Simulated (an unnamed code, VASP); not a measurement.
# CuNi (Cu-Ni stack, (100) layers) in two plane-wave programs

Aim: how closely do two programs agree when they are given the same cell, functional and k mesh? Of the first pair: The structure shown is the end of the unnamed-code relaxation below.

Calculated with the unnamed code; plane waves, with VASP 6.6.1 beside it; PBEsol.

### 1. The structure

The cell holds 2 atoms: 1 Cu and 1 Ni. Cell: a = 2.355 Å, b = 2.355 Å, c = 27.320 Å, α = 90.0°, β = 90.0°, γ = 90.0°. It derives from CuNi. Vacuum lies along c.

### 2. The unnamed code: relaxation, PBEsol

The unnamed code runs on its default PAW (the set named soft_2) files.

This run makes the geometry at which the two programs are then compared.

input.yaml reads:

```yaml
crystal:
  lattice:
    - [2.3546505907, 0.0, 0.0]
    - [0.0, 2.3546505907, 0.0]
    - [0.0, 0.0, 27.3200001408]
  atoms:
    - { symbol: Cu, position: [0.0, 0.0, 0.200405365] }
    - { symbol: Ni, position: [0.5, 0.5, 0.2666517336], spin: 0.44 }
  periodic: [true, true, false]
kpoints:
  mp_grid: { grid: [12, 12, 1] }
hamiltonian:
  xc: pbesol
scf:
  occupations: { method: gaussian, width: 0.15 }
output:
  forces: true
  stress: true
  eigenvalues: true
  populations: true
  write_density: true
  write_potential: true
  elf: true
  volumetric_format: npy
magnetization:
  spin_polarized: true
relax:
  adjacent_minimum: "off"
  f_tol: 0.001
  max_steps: 60
  cell: { stress_2d_tol: 0.002 }
```

Command:

```bash
$ dft run input.yaml --threads 4 --pin off --max-ram 16384MiB --backend cpu --events-out ev --progress --plain --runs-dir out
```

Numbers of over 12 decimals in the logs are rounded to 6 here.

What it wrote:

```text
Engine: dft, aarch64-unknown-linux-gnu
Pseudopotentials: kind: paw
Pseudopotential: Cu, paw, valence charge 19, recommended cutoff 420 eV (normal), Cu.paw
Pseudopotential: Ni, paw, valence charge 18, recommended cutoff 420 eV (normal), Ni.paw
Functional definition: PBEsol
  exchange = pbesol_x
  correlation = pbesol_c
Crystal: 2 atoms, lattice volume = 151.472 Å³
Basis set: ecut = 420 eV, 2927 PW (Γ), exchange–correlation on 32×32×384 points (8 copies of the dense FFT grid, shifted against one another)
Bands: 23, of which v1, the nominal top of the filled ones, is band 19 counted from 1 (18 counted from 0)
Symmetry: 8 space group operations
Space group: P4mm (ITA 99), of the structure as read, at distance tolerance 5.3e-5 Å
Magnetic group: BNS 99.163 (UNI 823), of the structure as read, at distance tolerance 5.3e-5 Å
k-points: 28 of 144
Non-local potential: Cu, projectors of the file, l = 0: 3, l = 1: 2, l = 2: 3, l = 3: 1
Non-local potential: Ni, projectors of the file, l = 0: 3, l = 1: 2, l = 2: 3, l = 3: 1
PAW form: soft (Blöchl's): semilocal exchange-correlation on the pseudo side does not see the compensation charge
PAW frozen core: Cu, regenerated for the run's functional, and the local potential with it (the file was generated under x = pbe(κ = 0.804, μ = 0.219515), c = pbe(β = 0.066725))
PAW frozen core: Ni, regenerated for the run's functional, and the local potential with it (the file was generated under x = pbe(κ = 0.804, μ = 0.219515), c = pbe(β = 0.066725))
PAW one-centre angular grid: Cu, 590 points (default); XC on 64 Gauss nodes
PAW one-centre angular grid: Ni, 590 points (default); XC on 64 Gauss nodes
Initial density: superposition of atomic densities (neutral atoms: chi_scale 0, normalization atom)
Starting moments: Σ|m| = 0.44 μB on 1 of 2 sites
Initial wavefunctions: pseudopotential atomic-orbital guess
Functional: x = pbesol(κ = 0.804, μ = 0.123457), c = pbesol(β = 0.046)
SCF iter   1: F=—  HF=-12391.591110 eV  |F-HF|=—  |Δ(HF+E_count)|=         —  Δρ=7.33e-2 (↑6.29e-2 ↓7.33e-2)  dr2=3.31e1  dr2_m=3.96e-2  M=0.461 μB ∫|m|=0.501 μB  β_m=0.30  ethr=3.10e-3  ⟨swp⟩=11.9  Hψ=9848  notcnv=0
Mixer restart at iter 1: flushing history
preconditioner: auto → LDOS  [metal: Δε(μ)=0.008 eV  Ē_g=6.920 eV  σ=0.150 eV  W_gap=0.03  n_scr=18 (ndim 8)  ℏωp=13.8 eV  f_vac=0.787  D(μ)=4.18/eV (n_scr^D=18)]
spin=Collinear: LDOS preconditioning applied to the charge; magnetization (m = ρ↑ − ρ↓) channel mixes plain (no charge-response kernel on spin).
SCF iter   2: F=—  HF=-12390.732229 eV  |F-HF|=—  |Δ(HF+E_count)|=   8.59e-1  Δρ=3.28e-2 (↑3.18e-2 ↓3.28e-2)  dr2=9.87e0  dr2_m=4.57e-3  M=0.435 μB ∫|m|=0.477 μB  β_m=0.36  ethr=3.10e-3  ⟨swp⟩=4.1  Hψ=3819  notcnv=0  defer=14
SCF iter   3: F=—  HF=-12391.490434 eV  |F-HF|=—  |Δ(HF+E_count)|=   7.58e-1  Δρ=2.21e-2 (↑2.20e-2 ↓2.21e-2)  dr2=3.69e0  dr2_m=4.24e-3  M=0.449 μB ∫|m|=0.505 μB  β_m=0.36  ethr=3.10e-3  ⟨swp⟩=2.9  Hψ=2724  notcnv=0  defer=18
SCF iter   4: F=—  HF=-12391.872290 eV  |F-HF|=—  |Δ(HF+E_count)|=   3.82e-1  Δρ=8.25e-3 (↑8.25e-3 ↓5.86e-3)  dr2=4.25e-1  dr2_m=3.01e-3  M=0.430 μB ∫|m|=0.497 μB  β_m=0.57  ethr=3.10e-3  ⟨swp⟩=2.9  Hψ=2416  notcnv=0  defer=18
SCF iter   5: F=—  HF=-12392.038345 eV  |F-HF|=—  |Δ(HF+E_count)|=   1.66e-1  Δρ=2.83e-3 (↑1.63e-3 ↓2.83e-3)  dr2=1.58e-2  dr2_m=1.35e-3  M=0.416 μB ∫|m|=0.484 μB  β_m=0.71  ethr=1.15e-3  ⟨swp⟩=2.7  Hψ=2414  notcnv=0  defer=18
SCF iter   6: F=—  HF=-12392.046780 eV  |F-HF|=—  |Δ(HF+E_count)|=         —  Δρ=1.49e-3 (↑1.24e-3 ↓1.49e-3)  dr2=8.61e-3  dr2_m=5.78e-5  M=0.416 μB ∫|m|=0.482 μB  β_m=0.71  ethr=4.26e-5  ⟨swp⟩=3.3  Hψ=3076  notcnv=0  defer=19
SCF iter   7: F=—  HF=-12392.046432 eV  |F-HF|=—  |Δ(HF+E_count)|=   3.48e-4  Δρ=4.62e-4 (↑3.76e-4 ↓4.62e-4)  dr2=9.60e-4  dr2_m=3.04e-5  M=0.414 μB ∫|m|=0.479 μB  β_m=0.57  ethr=2.33e-5  ⟨swp⟩=2.5  Hψ=2111  notcnv=0  defer=19
SCF iter   8: F=—  HF=-12392.046360 eV  |F-HF|=—  |Δ(HF+E_count)|=   7.23e-5  Δρ=1.88e-4 (↑1.13e-4 ↓1.88e-4)  dr2=8.15e-5  dr2_m=1.95e-5  M=0.413 μB ∫|m|=0.479 μB  β_m=0.79  ethr=2.59e-6  ⟨swp⟩=2.8  Hψ=2270  notcnv=0  defer=19
SCF iter   9: F=—  HF=-12392.046403 eV  |F-HF|=—  |Δ(HF+E_count)|=   4.32e-5  Δρ=1.36e-4 (↑7.52e-5 ↓1.36e-4)  dr2=1.83e-5  dr2_m=1.21e-5  M=0.410 μB ∫|m|=0.474 μB  β_m=0.89  ethr=2.20e-7  ⟨swp⟩=3.0  Hψ=2566  notcnv=0  defer=19
[...]
SCF iter   4: F=—  HF=-12392.046413 eV  |F-HF|=—  |Δ(HF+E_count)|=   5.23e-6  Δρ=1.26e-6 (↑1.04e-6 ↓1.26e-6)  dr2=3.07e-9  dr2_m=7.59e-11  M=0.410 μB ∫|m|=0.474 μB  β_m=0.75  ethr=9.22e-12  ⟨swp⟩=2.9  Hψ=2437  notcnv=0
SCF iter   5: F=—  HF=-12392.046418 eV  |F-HF|=—  |Δ(HF+E_count)|=   5.06e-6  Δρ=6.31e-7 (↑5.41e-7 ↓6.31e-7)  dr2=9.08e-10  dr2_m=1.33e-11  M=0.410 μB ∫|m|=0.474 μB  β_m=0.69  ethr=8.30e-12  ⟨swp⟩=2.5  Hψ=1901  notcnv=0
SCF iter   6: F=—  HF=-12392.046419 eV  |F-HF|=—  |Δ(HF+E_count)|=   1.05e-6  Δρ=3.61e-7 (↑3.36e-7 ↓3.61e-7)  dr2=5.97e-10  dr2_m=6.75e-12  M=0.410 μB ∫|m|=0.474 μB  β_m=0.65  ethr=2.45e-12  ⟨swp⟩=3.2  Hψ=2430  notcnv=0
SCF iter   7: F=—  HF=-12392.046419 eV  |F-HF|=—  |Δ(HF+E_count)|=   3.81e-7  Δρ=2.00e-7 (↑1.78e-7 ↓2.00e-7)  dr2=2.23e-10  dr2_m=4.31e-12  M=0.410 μB ∫|m|=0.474 μB  β_m=0.82  ethr=1.61e-12  ⟨swp⟩=2.0  Hψ=1588  notcnv=0
SCF iter   8: F=—  HF=-12392.046419 eV  |F-HF|=—  |Δ(HF+E_count)|=   2.58e-9  Δρ=1.08e-7 (↑1.08e-7 ↓6.35e-8)  dr2=6.61e-11  dr2_m=1.49e-12  M=0.410 μB ∫|m|=0.474 μB  β_m=0.53  ethr=6.03e-13 (applied; sched 1.00e-12)  ⟨swp⟩=2.8  Hψ=2387  notcnv=0
SCF iter   9: F=—  HF=-12392.046419 eV  |F-HF|=—  |Δ(HF+E_count)|=   1.67e-8  Δρ=3.54e-8 (↑2.96e-8 ↓3.54e-8)  dr2=2.11e-12  dr2_m=3.30e-13  M=0.410 μB ∫|m|=0.474 μB  β_m=0.60  ethr=1.79e-13 (applied; sched 1.00e-12)  ⟨swp⟩=2.5  Hψ=1995  notcnv=0
SCF iter  10: F=—  HF=-12392.046419 eV  |F-HF|=—  |Δ(HF+E_count)|=   1.34e-7  Δρ=2.67e-8 (↑2.55e-8 ↓2.67e-8)  dr2=6.27e-12  dr2_m=2.56e-14  M=0.410 μB ∫|m|=0.474 μB  β_m=0.60  ethr=5.72e-15 (applied; sched 1.00e-12)  ⟨swp⟩=5.5  Hψ=4150  notcnv=0
SCF iter  11: F=—  HF=-12392.046419 eV  |F-HF|=—  |Δ(HF+E_count)|=  4.27e-10  Δρ=1.19e-8 (↑1.16e-8 ↓1.19e-8)  dr2=6.19e-13  dr2_m=2.53e-14  M=0.410 μB ∫|m|=0.474 μB  β_m=0.64  ethr=1.69e-14 (applied; sched 1.00e-12)  ⟨swp⟩=1.4  Hψ=1350  notcnv=0
SCF iter  12: F=—  HF=-12392.046419 eV  |F-HF|=—  |Δ(HF+E_count)|=   3.72e-9  Δρ=6.27e-9 (↑6.27e-9 ↓4.86e-9)  dr2=9.18e-14  dr2_m=2.80e-15  M=0.410 μB ∫|m|=0.474 μB  β_m=0.57  ethr=1.67e-15 (applied; sched 1.00e-12)  ⟨swp⟩=3.7  Hψ=3013  notcnv=0
SCF iter  13: F=-12392.046419 eV  HF=-12392.046419 eV  |F-HF|=2.26e-9  |Δ(HF+E_count)|=  4.80e-10  Δρ=3.91e-9 (↑2.97e-9 ↓3.91e-9)  dr2=7.31e-15  dr2_m=2.23e-15  M=0.410 μB ∫|m|=0.474 μB  ethr=1.00e-12  ⟨swp⟩=5.1  Hψ=6624  notcnv=0
SCF 4 converged in 13 iterations: F = -12392.046419 eV  dr2 = 7.31e-15
relax step   4: F+E_penalty+E_count = -12392.04641921 eV  Δ(F+E_penalty+E_count) = -1.028e-5 eV  max|allowed force component| = 9.315e-4 eV/Å  Δτ_max = 0.0000 Å  P = -0.001 N/m  Ω = 151.571 Å³  fix = [c, alpha, beta]  reactions: c -0.000 N/m  stress off target by 6.01e-4 N/m on what of the cell is left free  SCF on the basis re-selected at this cell (its energy is not comparable with the rows above)  (13 SCF iters)
basis re-selected at this cell: Δ(F+E_penalty+E_count) = -1.028e-5 eV, ΔP = -0.000 N/m vs the last step (what re-selecting the basis moved, of the pressure what is left beyond the Pulay correction that the steps carried, after the strain that the cell walked since its last selection, with what the two solves' SCF thresholds leave and, on support functions, any second-order correction that the steps lacked; it is no m [...]
WARN: The output density's exchange-correlation potential varies sharply where the density is thin. Do not read a vacuum level from v_tot or v_xc, or from such a field of the output density. On a cell that repeats whose density bears no net charge and no dipole along the vacuum's axis use v_es (v_loc + v_h of the components); under efield.dipole_correction with no amplitude use v_es + v_field, which holds any externa [...]
SCF converged after 13 iterations
Magnetization: 0.4103 μB (18.7052 up, 18.2948 down)
Absolute magnetization: 0.4746 μB (∫|ρ↑−ρ↓|, with the PAW one-centre terms)
Spin contamination: 0.0096 ħ² per cell (⟨S²⟩ above its minimum at these occupations)
Per-site moments (μB) at R_I (Å): [(0.010314, 0.971609), (0.424536, 0.971609)]
Free energy (F): -12392.046419 eV
Harris-Foulkes:  -12392.046419 eV  (|F-HF|=2.26e-9)
Internal energy: -12392.013168 eV  (E = F + TS)
E sigma→0 (E₀):  -12392.029793 eV
Entropy (-TS):   -0.033252 eV (-16.626 meV/atom)
Fermi energy:    -5.097162 eV
--- Per-component energies (eV) ---
  E_band       = -1460.523753
  E_kinetic    = 583.872407
  E_local      = -135194.596053  (includes V_loc(G=0)·N_el)
  E_nonlocal   = 1034.331446
  E_hartree    = 66659.976033
  E_xc         = -171.593351
  E_vxc        = -222.149863  (∫ρ·V_xc dr)
  E_paw        = -3226.215125  (= ΣΔE_a)
  E_vpaw       = -981.934507  (= ΣTr[D̂ρ^β])
  E_aug_tail   = 0.000757  (compensation charges beyond the density's cutoff)
  E_ewald      = 57921.807229
  E_core_change = 0.403491  (= ΣΔE_core)
  E_smearing   = -0.033252  (= −TS)
  E_closure    = 0.000000  (closes the sum)
  Σ components = -12392.046419   (vs F -12392.046419, Δ=0.00e0)
--- Forces (eV/Å), atoms counted from 1 ---
  atom   1  Cu    -0.00000000     0.00000000     0.00093143
  atom   2  Ni     0.00000000     0.00000000    -0.00093150
  max |Σ_I F_I| component: 6.66e-8 eV/Å
--- 2D stress c σ (N/m, compression-positive) ---
       -0.000601       0.000000      -0.000000
        0.000000      -0.000601       0.000000
       -0.000000       0.000000      -0.000000
  P = ½ c Tr σ = -0.0006 N/m
--- Band table (eV; the first three rows and the last of 56) ---
  k-point 0 ↑: bands = [... 15 lower, -6.4597, -6.4151, -5.5555, -5.5555, -5.3760, -4.3218, -0.3421, 0.0472]
  k-point 1 ↑: bands = [... 15 lower, -6.4831, -6.2694, -5.8474, -5.5466, -5.4364, -3.8358, -0.1601, 0.2405]
  k-point 2 ↑: bands = [... 15 lower, -6.6570, -6.3519, -5.7361, -5.6147, -5.5099, -2.8706, 0.3839, 0.8178]
  k-point 27 ↓: bands = [... 15 lower, -5.7926, -5.2176, -4.2091, 0.1449, 0.1449, 4.9527, 4.9527, 5.9010]
--- Relaxed structure (3 steps of the walk, 3 accepted, 1 SCFs on fresh bases) ---
  F+E_penalty+E_count = -12392.04641921 eV   max|allowed force component| = 9.315e-4 eV/Å   (the final SCF, on the basis selected at the relaxed cell)
  cell:  # Å, volume = 151.5710 Å³
    - [2.355416, 0.0, 0]
    - [0.0, 2.355416, 0.0]
    - [0, 0.0, 27.3200001408]
  atoms:
    - { symbol: Cu, position: [0, 0.0, 0.200410] }
    - { symbol: Ni, position: [0.5, 0.5, 0.266647] }
--- Löwdin populations: 2 sites ---
  site symbol       q [e]    m [muB]
     0     Cu     18.7881     0.0138
     1     Ni     17.8610     0.4191
  spilling = 0.009483 (of n_electrons = 37.000000)
```

Run time: 34 s. Hardware: 4 threads of Arm Neoverse V1, shared host; peak memory 0.56 GiB.

(Part 1 of 2 ends here.)

[Lines on the potential files, build, host, timing and source positions are cut from VASP's logs without a mark.]

[Logs are printed without paths, hosts, clocks, repeated set-up lines and the standing remarks that a program may print on its own settings, such as how far it seeks lower states.]

[Hosts, paths, dates, database ids (printed as entryN), source tags and the programs' standing remarks are cut or masked in the printed files.]

[VASP runs that did not converge can be left out without a line of their own.]
